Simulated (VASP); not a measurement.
# GeBr4 (P3m1) in VASP: single point with PBE

Aim: the single point of GeBr4 with PBE.

Program: VASP 6.6.1. These are calculated values, not measurements. Logs are shortened: lines on timing, memory, paths and dates and some standing lists are left out, and cuts for length are marked.

## (1) The cell of the first run

It takes space group P3m1 (No. 156, trigonal). The conventional cell has a = 4.085 Å, b = 4.085 Å, c = 11.433 Å, α = 90.00°, β = 90.00°, γ = 120.00°. Within 3.7 Å of Ge (site symmetry 3m) lie 6 Br at 2.83 Å. Within 4.1 Å of Br (site symmetry 3m) lie 12 Br at 3.07 to 4.09 Å. Br (site symmetry 3m) has 3 Ge at 2.83 Å within 3.7 Å. Br (site symmetry 3m) has 12 Br at 3.07 to 4.09 Å within 4.1 Å. Br (site symmetry 3m) has 3 Ge at 2.83 Å within 3.7 Å.

The cell was built from a structure type or drawn by symmetry, and may not be a known phase.

## (2) Single point, PBE

INCAR reads:

```
SYSTEM = GeBr4
ALGO = Normal
EDIFF = 1E-6
ENCUT = 500
GGA = PE
GGA_COMPAT = .False.
ISIF = 2
ISMEAR = 0
LASPH = .True.
LCHARG = .False.
LREAL = .False.
LWAVE = .False.
NBANDS = 29
NELM = 120
PREC = Accurate
SIGMA = 0.15
```

KPOINTS reads:

```
k-points
0
Gamma
  3 3 2
  0 0 0
```

POSCAR reads:

```
GeBr4
1.0
    4.0851262088      0.0000000025      0.0000000000
   -2.0425631066      3.5378230732      0.0000000000
    0.0000000000      0.0000000000     11.4329378053
Ge Br
1 4
Direct
    0.6666666667      0.3333333333      0.3607110428
    0.6666666667      0.3333333333      0.7748834964
    0.3333333333      0.6666666667      0.4977301242
    0.3333333333      0.6666666667     -0.0526066765
    0.0000000000      0.0000000000      0.2239391730
```

Potentials or basis: VASP PAW PBE potentials, release 64 (Ge_d, Br).

Command:

```console
cat potpaw_PBE.64/Ge_d/POTCAR potpaw_PBE.64/Br/POTCAR > POTCAR
mpirun -np 1 vasp_std > vasp.out
```

OUTCAR:

```text
SYSTEM = GeBr4
   EDIFF = 1E-6
   ENCUT = 500
   GGA = PE
   ISIF = 2
   ISMEAR = 0
   LASPH = .True.
   LREAL = .False.
   NELM = 120
   PREC = Accurate

 ion  position               nearest neighbor table
   1  0.667  0.333  0.361-   5 2.83   5 2.83   5 2.83   3 2.83   3 2.83   3 2.83
   2  0.667  0.333  0.775-
   3  0.333  0.667  0.498-   1 2.83   1 2.83   1 2.83
   4  0.333  0.667  0.947-
   5  0.000  0.000  0.224-   1 2.83   1 2.83   1 2.83

  LATTYP: Found a hexagonal cell.
 ALAT       =     4.0851262088
 C/A-ratio  =     2.7986743177

  Lattice vectors:

 A1 = (   4.0851262088,   0.0000000025,   0.0000000000)
 A2 = (  -2.0425631066,   3.5378230732,   0.0000000000)
 A3 = (   0.0000000000,   0.0000000000,  11.4329378053)

Analysis of symmetry for initial positions (statically):
=====================================================================
 Subroutine PRICEL returns:
 Original cell was already a primitive cell.

 Routine SETGRP: Setting up the symmetry group for a
 hexagonal supercell.

 Subroutine GETGRP returns: Found  6 space group operations
 (whereof  6 operations were pure point group operations)
 out of a pool of 24 trial point group operations.

The static configuration has the point symmetry C_3v.

Analysis of symmetry for dynamics (positions and initial velocities):
=====================================================================
 Subroutine PRICEL returns:
 Original cell was already a primitive cell.

 Routine SETGRP: Setting up the symmetry group for a
 hexagonal supercell.

 Subroutine GETGRP returns: Found  6 space group operations
 (whereof  6 operations were pure point group operations)
 out of a pool of 24 trial point group operations.

The dynamic configuration has the point symmetry C_3v.

 Subroutine INISYM returns: Found  6 space group operations
 (whereof  6 operations are pure point group operations),
 and found     1 'primitive' translations

----------------------------------------------------------------------------------------

                                     Primitive cell

  volume of cell :     165.2340

  direct lattice vectors                    reciprocal lattice vectors
     4.085126209  0.000000003  0.000000000     0.244790479  0.141329849  0.000000000
    -2.042563107  3.537823073  0.000000000    -0.000000000  0.282659697  0.000000000
     0.000000000  0.000000000 11.432937805     0.000000000  0.000000000  0.087466583

  length of vectors
     4.085126209  4.085126209 11.432937805     0.282659697  0.282659697  0.087466583

  position of ions in fractional coordinates (direct lattice)
     0.666666667  0.333333333  0.360711043
     0.666666667  0.333333333  0.774883496
     0.333333333  0.666666667  0.497730124
     0.333333333  0.666666667  0.947393324
     0.000000000  0.000000000  0.223939173

  ion indices of the primitive-cell ions
   primitive index   ion index
                 1           1
                 2           2
                 3           3
                 4           4
                 5           5

----------------------------------------------------------------------------------------

 KPOINTS: k-points

Automatic generation of k-mesh.
 Grid dimensions read from file:
 generate k-points for:    3    3    2

 Generating k-lattice:

  Cartesian coordinates                     Fractional coordinates (reciprocal lattice)
     0.081596826  0.047109950  0.000000000     0.333333333  0.000000000  0.000000000
    -0.000000000  0.094219899  0.000000000     0.000000000  0.333333333  0.000000000
     0.000000000  0.000000000  0.043733291     0.000000000  0.000000000  0.500000000

  Length of vectors
     0.094219899  0.094219899  0.043733291

  Shift w.r.t. Gamma in fractional coordinates (k-lattice)
     0.000000000  0.000000000  0.000000000

 Subroutine IBZKPT returns following result:
 ===========================================

 Found      6 irreducible k-points:

 Following reciprocal coordinates:
            Coordinates               Weight
  0.000000  0.000000  0.000000      1.000000
  0.333333 -0.000000  0.000000      6.000000
  0.333333  0.333333  0.000000      2.000000
  0.000000  0.000000  0.500000      1.000000
  0.333333 -0.000000  0.500000      6.000000
  0.333333  0.333333  0.500000      2.000000
   k-points           NKPTS =      6   k-points in BZ     NKDIM =      6   number of bands    NBANDS=     29
   number of dos      NEDOS =    301   number of ions     NIONS =      5
   total plane-waves  NPLWV =  75600
   dimension x,y,z NGX =    30 NGY =   30 NGZ =   84
   dimension x,y,z NGXF=    60 NGYF=   60 NGZF=  168
   ions per type =               1   4
   NGX,Y,Z   is equivalent  to a cutoff of  12.21, 12.21, 12.21 a.u.
   NGXF,Y,Z  is equivalent  to a cutoff of  24.42, 24.42, 24.43 a.u.
 SYSTEM =  GeBr4
   PREC   = accura    normal or accurate (medium, high low for compatibility)
   ISTART =      0    job   : 0-new  1-cont  2-samecut
   ICHARG =      2    charge: 1-file 2-atom 10-const
   ISPIN  =      1    spin polarized calculation?
   LNONCOLLINEAR =      F non collinear calculations
   LSORBIT =      F    spin-orbit coupling
   LASPH  =      T    aspherical Exc in radial PAW
   ENCUT  =  500.0 eV  36.75 Ry    6.06 a.u.   7.45  7.45 20.84*2*pi/ulx,y,z
   NELM   =    120;   NELMIN=  2; NELMDL= -5     # of ELM steps
   EDIFF  = 0.1E-05   stopping-criterion for ELM
   LREAL  =      F    real-space projection
   EDIFFG = 0.1E-04   stopping-criterion for IOM
   NSW    =      0    number of steps for IOM
   IBRION =     -1    ionic relax: 0-MD 1-quasi-New 2-CG
   NFREE  =      0    steps in history (QN), initial steepest desc. (CG)
   ISIF   =      2    stress and relaxation
   ISYM   =      2    0-nonsym 1-usesym 2-fastsym
   POTIM  = 0.5000    time-step for ionic-motion
   TEBEG  =    0.0;   TEEND  =   0.0 temperature during run
   PSTRESS=    0.0 pullay stress
   NELECT =      42.0000    total number of electrons
   NUPDOWN=      -1.0000    fix difference up-down
   EMIN   =  10.00;   EMAX   =-10.00  energy-range for DOS
   EFERMI =   0.00;   METHOD = LEGACY
   ISMEAR =     0;   SIGMA  =   0.15  broadening in eV -4-tet -1-fermi 0-gaus
   EFERMI_NEDOS =   21; number of points for ismear=-14 and -15
   IALGO  =     38    algorithm
   IMIX   =      4    mixing-type and parameters
     AMIX     =   0.40;   BMIX     =  1.00
     AMIX_MAG =   1.60;   BMIX_MAG =  1.00
  volume/ion in A,a.u.               =      33.05       223.01
  Fermi-wavevector in a.u.,A,eV,Ry     =   1.037030  1.959703 14.632139  1.075432
  Thomas-Fermi vector in A             =   2.171449
   LORBIT       =      0    0 simple, 1 ext, 2 COOP (PROOUT), +10 PAW based schemes
   GGA     = PE    functional components
   LHFCALC =     F    Hartree Fock is set to
   AEXX    =    0.0000 exact exchange contribution
   IVDW    =     0    specifies the selected vdW correction
   LEPSILON=     F    determine dielectric tensor
   LRPA    =     F    only Hartree local field effects (RPA)
 non-spin polarized calculation
 Gauss-broadening in eV      SIGMA  =   0.15
  energy-cutoff  :      500.00
  volume of cell :      165.23
 maximum number of plane-waves:      4223
 NGX is ok and might be reduce to    30
   NGX = 15   NGY = 15   NGZ = 41

 number of electron      41.9999976 magnetization

 Free energy of the ion-electron system (eV)
  ---------------------------------------------------
  ext. energy  EPLUGINS =         0.00000000
  ---------------------------------------------------
  free energy    TOTEN  =       -11.19714863 eV

  energy without entropy =      -11.05240359  energy(sigma->0) =      -11.12477611

 E-fermi :   0.3029     XC(G=0):  -8.0445

 val. band max:        0.2918567201   @ k =   0.3333   0.3333   0.5000
 cond. band min:       0.3259982157   @ k =   0.3333  -0.0000   0.0000
 fundamental gap:      0.0341414956
 Fermi energy:         0.3028669899

 k-point     1 :       0.0000    0.0000    0.0000
  band No.  band energies     occupation
      1     -24.2211      2.00000
      2     -24.2176      2.00000
      3     -24.2176      2.00000
      4     -24.2090      2.00000
      5     -24.2090      2.00000
      6     -14.6351      2.00000
[... 21 lines left out ...]
     28       8.2740      0.00000
     29       8.7058      0.00000

 k-point     2 :       0.3333   -0.0000    0.0000
  band No.  band energies     occupation
      1     -24.2210      2.00000
      2     -24.2195      2.00000
      3     -24.2180      2.00000
      4     -24.2093      2.00000
      5     -24.2060      2.00000
      6     -14.2520      2.00000
[... 21 lines left out ...]
     28       8.2784      0.00000
     29       8.5815      0.00000

 k-point     3 :       0.3333    0.3333    0.0000
  band No.  band energies     occupation
      1     -24.2202      2.00000
      2     -24.2202      2.00000
      3     -24.2187      2.00000
      4     -24.2072      2.00000
      5     -24.2072      2.00000
      6     -13.9541      2.00000
[... 21 lines left out ...]
     28       8.4136      0.00000
     29       9.1313      0.00000

 k-point     4 :       0.0000    0.0000    0.5000
  band No.  band energies     occupation
      1     -24.2211      2.00000
      2     -24.2176      2.00000
      3     -24.2176      2.00000
      4     -24.2090      2.00000
      5     -24.2090      2.00000
      6     -14.6295      2.00000
[... 21 lines left out ...]
     28       8.0690      0.00000
     29       8.7222      0.00000

 k-point     5 :       0.3333   -0.0000    0.5000
  band No.  band energies     occupation
      1     -24.2210      2.00000
      2     -24.2195      2.00000
      3     -24.2180      2.00000
      4     -24.2093      2.00000
      5     -24.2060      2.00000
      6     -14.2498      2.00000
[... 21 lines left out ...]
     28       8.1576      0.00000
     29       8.7829      0.00000

 k-point     6 :       0.3333    0.3333    0.5000
  band No.  band energies     occupation
      1     -24.2202      2.00000
      2     -24.2202      2.00000
      3     -24.2187      2.00000
      4     -24.2072      2.00000
      5     -24.2072      2.00000
      6     -13.9541      2.00000
[... 21 lines left out ...]
     28       8.4479      0.00000
     29       9.0338      0.00000

------------------------ aborting loop because EDIFF is reached ----------------------------------------

  FORCE on cell =-STRESS in cart. coord.  units (eV):
  Direction    XX          YY          ZZ          XY          YZ          ZX
  --------------------------------------------------------------------------------------
  -------------------------------------------------------------------------------------
  Total       -0.1514958     -0.1514958      0.2686343      0.0000000      0.0000000     -0.0000000
  in kB       -1.4689665     -1.4689665      2.6047895      0.0000000      0.0000000     -0.0000000
  external PRESSURE =      -0.1110478 kB  Pullay stress =       0.0000000 kB

 VOLUME and BASIS-vectors are now :
 -----------------------------------------------------------------------------
  energy-cutoff  :      500.00
  volume of cell :      165.23
      direct lattice vectors                 reciprocal lattice vectors
     4.085126209  0.000000003  0.000000000     0.244790479  0.141329849  0.000000000
    -2.042563107  3.537823073  0.000000000    -0.000000000  0.282659697  0.000000000
     0.000000000  0.000000000 11.432937805     0.000000000  0.000000000  0.087466583

 POSITION                                       TOTAL-FORCE (eV/Angst)
 -----------------------------------------------------------------------------------
      2.04256      1.17927      4.12399         0.000000     -0.000000     -0.010370
      2.04256      1.17927      8.85919        -0.000000      0.000000      0.044761
     -0.00000      2.35855      5.69052         0.000000     -0.000000      0.043664
     -0.00000      2.35855     10.83149        -0.000000      0.000000     -0.051971
      0.00000      0.00000      2.56028         0.000000     -0.000000     -0.026084
 -----------------------------------------------------------------------------------
    total drift:                                0.000000      0.000000      0.000128

  FREE ENERGIE OF THE ION-ELECTRON SYSTEM (eV)
  ---------------------------------------------------
  free  energy   TOTEN  =       -11.1971486273 eV

  energy  without entropy=      -11.0524035860  energy(sigma->0) =      -11.12477611
```

It took 44 s on 1 thread of Intel Xeon 8259CL, shared host; peak memory 0.25 GiB.

Results:

| Quantity | Value |
| --- | --- |
| Free energy | -11.1971 eV |
| Pressure | 0.0 GPa |
| Largest force | 0.052 eV/Å |
| Band gap on the k mesh | zero (bands 21 and 22 overlap by 0.19 eV) |

Forces on the atoms (eV/Å):
```
Ge   0.000  0.000 -0.010
Br   0.000  0.000  0.045
Br   0.000  0.000  0.044
Br   0.000  0.000 -0.052
Br   0.000  0.000 -0.026
```

Levels at points of the mesh, in eV from the Fermi level:
| k point | band 19 | band 20 | band 21 | band 22 | band 23 | band 24 |
| --- | --- | --- | --- | --- | --- | --- |
| (0.00, 0.00, 0.00) | -0.91 | -0.37 | -0.14 | -0.14 | 1.77 | 2.96 |
| (0.00, 0.00, 0.50) | -1.33 | -0.17 | -0.14 | -0.14 | 1.74 | 2.96 |

Caveat: the k points lie up to 0.59 Å⁻¹ apart; this functional lacks dispersion, which binds the layers, so the pressure and a relaxed spacing across them are unreliable.
